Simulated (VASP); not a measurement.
OSZICAR of a VASP run on Al (fcc):

OSZICAR:
```
...
DAV:   7    -0.418432080147E+01    0.11920E-01   -0.60800E-03  1210   0.487E-01    0.169E-01
DAV:   8    -0.418429708371E+01    0.23718E-04   -0.31580E-05  1380   0.567E-02    0.134E-02
DAV:   9    -0.418429688609E+01    0.19761E-06   -0.20002E-07  1380   0.318E-03    0.123E-03
DAV:  10    -0.418429687447E+01    0.11627E-07   -0.28454E-09   980   0.525E-04
   1 F= -.41842969E+01 E0= -.41843856E+01  d E =0.266074E-03
 Found     1 degrees of freedom:
 Adding 6 more for cell shape distortion
       N       E                     dE             d eps       ncg     rms          rms(c)
DAV:   1    -0.418309031819E+01    0.12066E-02   -0.26134E-02  2880   0.942E-01    0.914E-02
DAV:   2    -0.418302717319E+01    0.63145E-04   -0.13585E-04  2915   0.951E-02    0.396E-02
DAV:   3    -0.418298271610E+01    0.44457E-04   -0.22455E-05  3060   0.285E-02    0.103E-02
DAV:   4    -0.418298141169E+01    0.13044E-05   -0.86022E-07  3070   0.599E-03    0.637E-03
DAV:   5    -0.418298140556E+01    0.61303E-08   -0.73565E-09  1885   0.837E-04
   2 F= -.41829814E+01 E0= -.41829414E+01  d E =-.120095E-03
       N       E                     dE             d eps       ncg     rms          rms(c)
DAV:   1    -0.418334151040E+01   -0.36010E-03   -0.74851E-02  2890   0.172E+00    0.185E-01
DAV:   2    -0.418309823564E+01    0.24327E-03   -0.44604E-04  2855   0.171E-01    0.782E-02
DAV:   3    -0.418293131621E+01    0.16692E-03   -0.76830E-05  3040   0.535E-02    0.210E-02
DAV:   4    -0.418292550161E+01    0.58146E-05   -0.36296E-06  3070   0.121E-02    0.130E-02
DAV:   5    -0.418292548672E+01    0.14894E-07   -0.26498E-08  2270   0.166E-03
   3 F= -.41829255E+01 E0= -.41830387E+01  d E =0.339693E-03
       N       E                     dE             d eps       ncg     rms          rms(c)
DAV:   1    -0.418347826976E+01   -0.55277E-03   -0.72289E-02  2905   0.155E+00    0.173E-01
DAV:   2    -0.418320528611E+01    0.27298E-03   -0.39552E-04  2780   0.161E-01    0.694E-02
DAV:   3    -0.418300166952E+01    0.20362E-03   -0.70232E-05  3060   0.502E-02    0.196E-02
DAV:   4    -0.418298372814E+01    0.17941E-04   -0.40087E-06  3000   0.122E-02    0.128E-02
DAV:   5    -0.418298148980E+01    0.22383E-05   -0.30359E-08  2310   0.177E-03    0.528E-04
DAV:   6    -0.418298147113E+01    0.18671E-07   -0.12752E-09  1575   0.301E-04
   4 F= -.41829815E+01 E0= -.41829414E+01  d E =-.120095E-03
       N       E                     dE             d eps       ncg     rms          rms(c)
DAV:   1    -0.418334424571E+01   -0.36276E-03   -0.71198E-02  3010   0.170E+00    0.183E-01
DAV:   2    -0.418309841699E+01    0.24583E-03   -0.41611E-04  2815   0.167E-01    0.784E-02
DAV:   3    -0.418293084273E+01    0.16757E-03   -0.78461E-05  3045   0.539E-02    0.209E-02
DAV:   4    -0.418292550158E+01    0.53411E-05   -0.33539E-06  3130   0.118E-02    0.130E-02
DAV:   5    -0.418292548575E+01    0.15824E-07   -0.23927E-08  2240   0.157E-03
   5 F= -.41829255E+01 E0= -.41830387E+01  d E =0.339693E-03
       N       E                     dE             d eps       ncg     rms          rms(c)
DAV:   1    -0.418341856485E+01   -0.49306E-03   -0.65929E-02  3035   0.156E+00    0.172E-01
DAV:   2    -0.418316673060E+01    0.25183E-03   -0.39035E-04  2800   0.161E-01    0.695E-02
DAV:   3    -0.418299177650E+01    0.17495E-03   -0.70750E-05  3085   0.501E-02    0.195E-02
DAV:   4    -0.418298202320E+01    0.97533E-05   -0.39045E-06  3055   0.120E-02    0.127E-02
DAV:   5    -0.418298142910E+01    0.59410E-06   -0.29566E-08  2330   0.173E-03    0.490E-04
DAV:   6    -0.418298142378E+01    0.53124E-08   -0.98912E-10  1590   0.262E-04
   6 F= -.41829814E+01 E0= -.41829414E+01  d E =-.120095E-03
       N       E                     dE             d eps       ncg     rms          rms(c)
DAV:   1    -0.418334463073E+01   -0.36320E-03   -0.87141E-02  2945   0.169E+00    0.187E-01
DAV:   2    -0.418309869339E+01    0.24594E-03   -0.40739E-04  2795   0.170E-01    0.781E-02
DAV:   3    -0.418293173311E+01    0.16696E-03   -0.76576E-05  3030   0.533E-02    0.212E-02
DAV:   4    -0.418292550519E+01    0.62279E-05   -0.38117E-06  3030   0.124E-02    0.130E-02
DAV:   5    -0.418292548537E+01    0.19822E-07   -0.27018E-08  2135   0.169E-03
   7 F= -.41829255E+01 E0= -.41830387E+01  d E =0.339694E-03
       N       E                     dE             d eps       ncg     rms          rms(c)
DAV:   1    -0.418458607802E+01   -0.16606E-02   -0.48844E-02  9310   0.127E+00    0.122E-01
DAV:   2    -0.418437195852E+01    0.21412E-03   -0.36761E-04  8805   0.159E-01    0.603E-02
DAV:   3    -0.418424603350E+01    0.12593E-03   -0.18215E-04  9435   0.678E-02    0.115E-02
DAV:   4    -0.418424581062E+01    0.22288E-06   -0.36037E-06  9120   0.165E-02    0.701E-03
DAV:   5    -0.418424567619E+01    0.13443E-06   -0.13416E-07  8295   0.226E-03    0.346E-04
DAV:   6    -0.418424567585E+01    0.33509E-09   -0.22506E-09  4655   0.428E-04
   8 F= -.41842457E+01 E0= -.41841669E+01  d E =-.236397E-03
       N       E                     dE             d eps       ncg     rms          rms(c)
DAV:   1    -0.418522456129E+01   -0.97889E-03   -0.48914E-02 10075   0.104E+00    0.162E-01
DAV:   2    -0.418456932791E+01    0.65523E-03   -0.56426E-04  8425   0.173E-01    0.928E-02
DAV:   3    -0.418424415368E+01    0.32517E-03   -0.63947E-04  9340   0.123E-01    0.387E-03
DAV:   4    -0.418424556639E+01   -0.14127E-05   -0.14591E-05  8430   0.334E-02    0.331E-03
DAV:   5    -0.418424566210E+01   -0.95709E-07   -0.17373E-07  9310   0.355E-03
   9 F= -.41842457E+01 E0= -.41841669E+01  d E =-.236392E-03
       N       E                     dE             d eps       ncg     rms          rms(c)
DAV:   1    -0.418439029063E+01   -0.14472E-03   -0.47205E-02 10080   0.104E+00    0.105E-01
DAV:   2    -0.418421591322E+01    0.17438E-03   -0.36370E-04  8520   0.153E-01    0.636E-02
DAV:   3    -0.418422091122E+01   -0.49980E-05   -0.34159E-04  9265   0.892E-02    0.651E-03
DAV:   4    -0.418423451099E+01   -0.13600E-04   -0.96934E-06  8610   0.258E-02    0.263E-03
DAV:   5    -0.418424564872E+01   -0.11138E-04   -0.64318E-07 10120   0.427E-03    0.481E-04
DAV:   6    -0.418424562475E+01    0.23971E-07   -0.14887E-08  4520   0.110E-03
  10 F= -.41842456E+01 E0= -.41841668E+01  d E =-.236399E-03
       N       E                     dE             d eps       ncg     rms          rms(c)
DAV:   1    -0.418522162831E+01   -0.97598E-03   -0.49222E-02  9675   0.109E+00    0.162E-01
DAV:   2    -0.418457001500E+01    0.65161E-03   -0.57938E-04  8855   0.175E-01    0.929E-02
DAV:   3    -0.418424411711E+01    0.32590E-03   -0.64367E-04  9345   0.124E-01    0.390E-03
DAV:   4    -0.418424557291E+01   -0.14558E-05   -0.15371E-05  8400   0.341E-02    0.332E-03
DAV:   5    -0.418424566660E+01   -0.93686E-07   -0.16657E-07  9190   0.350E-03
  11 F= -.41842457E+01 E0= -.41841669E+01  d E =-.236394E-03
       N       E                     dE             d eps       ncg     rms          rms(c)
DAV:   1    -0.418472963567E+01   -0.48406E-03   -0.39561E-02  9710   0.990E-01    0.107E-01
DAV:   2    -0.418442747538E+01    0.30216E-03   -0.37078E-04  8700   0.146E-01    0.639E-02
DAV:   3    -0.418424650130E+01    0.18097E-03   -0.37143E-04  9295   0.877E-02    0.720E-03
DAV:   4    -0.418424561177E+01    0.88953E-06   -0.81347E-06  8365   0.240E-02    0.321E-03
DAV:   5    -0.418424564817E+01   -0.36400E-07   -0.94246E-07  9920   0.525E-03
  12 F= -.41842456E+01 E0= -.41841668E+01  d E =-.236400E-03
       N       E                     dE             d eps       ncg     rms          rms(c)
DAV:   1    -0.418522381770E+01   -0.97821E-03   -0.45091E-02  9640   0.109E+00    0.162E-01
DAV:   2    -0.418457001845E+01    0.65380E-03   -0.55981E-04  8990   0.170E-01    0.929E-02
DAV:   3    -0.418424412740E+01    0.32589E-03   -0.64268E-04  9260   0.123E-01    0.391E-03
DAV:   4    -0.418424557168E+01   -0.14443E-05   -0.15211E-05  8415   0.339E-02    0.344E-03
DAV:   5    -0.418424567657E+01   -0.10489E-06   -0.13638E-07  9085   0.317E-03    0.566E-04
DAV:   6    -0.418424567721E+01   -0.63363E-09   -0.26897E-09  4800   0.495E-04
  13 F= -.41842457E+01 E0= -.41841669E+01  d E =-.236397E-03
       N       E                     dE             d eps       ncg     rms          rms(c)
DAV:   1    -0.418369055439E+01    0.55512E-03   -0.32541E-02  1225   0.132E+00    0.720E-02
DAV:   2    -0.418386505164E+01   -0.17450E-03   -0.32345E-04  1435   0.165E-01    0.462E-02
DAV:   3    -0.418428521772E+01   -0.42017E-03   -0.18263E-04  1325   0.688E-02    0.141E-03
DAV:   4    -0.418429451543E+01   -0.92977E-05   -0.39096E-06  1345   0.169E-02    0.135E-03
DAV:   5    -0.418429693190E+01   -0.24165E-05   -0.21883E-08  1115   0.136E-03    0.147E-04
DAV:   6    -0.418429688857E+01    0.43330E-07   -0.88748E-10   695   0.251E-04
  14 F= -.41842969E+01 E0= -.41843856E+01  d E =0.266077E-03
       N       E                     dE             d eps       ncg     rms          rms(c)
DAV:   1    -0.418430025550E+01   -0.33236E-05   -0.57663E-02  1065   0.207E+00    0.490E-02
DAV:   2    -0.418431450353E+01   -0.14248E-04   -0.38449E-04  1485   0.198E-01    0.309E-02
DAV:   3    -0.418429688231E+01    0.17621E-04   -0.32500E-05  1215   0.307E-02    0.114E-03
DAV:   4    -0.418429690219E+01   -0.19883E-07   -0.33701E-07  1435   0.543E-03
  15 F= -.41842969E+01 E0= -.41843856E+01  d E =0.266078E-03
```

Question: Which electronic solver shows in the log?

Answer: It is blocked Davidson (ALGO = Normal, or the opening steps of other solvers). The INCAR had ALGO = Normal.

Question: Can the final energy be trusted as converged?

Answer: Only electronically: the self-consistency cycles met their threshold, which doesn't test the k-mesh or smearing. This is a finite-difference run for elastic constants on a 14×14×14 mesh, and it gave C44 = -4.5 GPa, though real fcc Al is stable against shear. So its elastic constants can't be trusted without denser meshes. The run used EDIFF = 1E-7, NELM = 100 (LDA (Ceperley-Alder, Perdew-Zunger), plane waves, VASP's LDA PAW potentials (set 64)).

The compound is Al in the fcc structure. It was relaxed first, which changed the volume by -5 %.
